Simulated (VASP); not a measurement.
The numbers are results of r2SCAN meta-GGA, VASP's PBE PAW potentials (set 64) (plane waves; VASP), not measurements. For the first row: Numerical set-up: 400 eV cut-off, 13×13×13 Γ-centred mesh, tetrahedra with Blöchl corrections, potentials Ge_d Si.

| system | energy (eV/atom) |
|---|---|
| SiGe (relaxed from the CsCl structure, space group Pm-3m) | -10.5760 |
| Ge (diamond) | -13.8670 |
| Si (diamond) | -8.7749 |

The references are the elements' solids at the same level; no temperature or zero-point terms are added.

**Question.** What is the formation energy per atom of SiGe in this hypothetical CsCl-type structure (real SiGe is a diamond-like alloy)?

**Answer.** The references average (1×(-13.8670) + 1×(-8.7749))/2 = -11.3209 eV, so the formation energy is -10.5760 − (-11.3209) = 0.745 eV/atom.
